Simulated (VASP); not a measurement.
An input for Quantum ESPRESSO's pw.x (written as the equivalent of a VASP run, and not itself run):

```
&CONTROL
  calculation = 'vc-relax'
  pseudo_dir = './pseudo'
  outdir = './out'
  tprnfor = .true.
  tstress = .true.
  nstep = 60
  forc_conv_thr = 0.00039
/
&SYSTEM
  ibrav = 0
  nat = 2
  ntyp = 2
  ecutwfc = 86
  occupations = 'smearing'
  smearing = 'gaussian'
  degauss = 0.003675
  input_dft = 'pbe'
/
&ELECTRONS
  conv_thr = 7.3e-08
  electron_maxstep = 100
/
&IONS
/
&CELL
/
ATOMIC_SPECIES
  Sr 87.620 Sr.upf
  Se 78.971 Se.upf
CELL_PARAMETERS angstrom
     0.0000000    3.1200000    3.1200000
     3.1200000    0.0000000    3.1200000
     3.1200000    3.1200000    0.0000000
ATOMIC_POSITIONS crystal
  Sr   0.0000000  0.0000000  0.0000000
  Se   0.5000000  0.5000000  0.5000000
K_POINTS automatic
  7 7 7 0 0 0
```

Problem. Translate this input to VASP (INCAR, KPOINTS, POSCAR, choice of POTCAR).

Solution. This is not unique; one that fits is 
**INCAR**
```
SYSTEM = SrSe
PREC = Accurate; ENCUT = 520; LREAL = .False.
LASPH = .True.
EDIFF = 1E-6; NELM = 100; ALGO = Normal
LMAXMIX = 4
ISMEAR = 0; SIGMA = 0.05
GGA = PE
IBRION = 2; NSW = 60; ISIF = 3
EDIFFG = -0.01
LWAVE = .False.; LCHARG = .False.
```

**KPOINTS**
```
Automatic mesh
0
Gamma
7 7 7
0 0 0
```

File POSCAR:
```
SrSe
1
    0.0000000000     3.1200000000     3.1200000000
    3.1200000000     0.0000000000     3.1200000000
    3.1200000000     3.1200000000     0.0000000000
Sr Se
1 1
Direct
  0.0000000000   0.0000000000   0.0000000000
  0.5000000000   0.5000000000   0.5000000000
```

POTCAR, in this order: Sr_sv Se (PBE.64 set). Program: vasp_std.

What does not carry over: the potentials are each code's own (VASP's PAW set, PseudoDojo norm-conserving files in pw.x), so ENCUT and ecutwfc are chosen apart and not converted; conv_thr bounds pw.x's estimated SCF error, while EDIFF bounds the energy change between steps; forc_conv_thr acts on force components and is met together with etot_conv_thr.

The compound is SrSe in the rock salt structure. This run relaxes it. Symmetry was kept, so distortions that lower it aren't found.
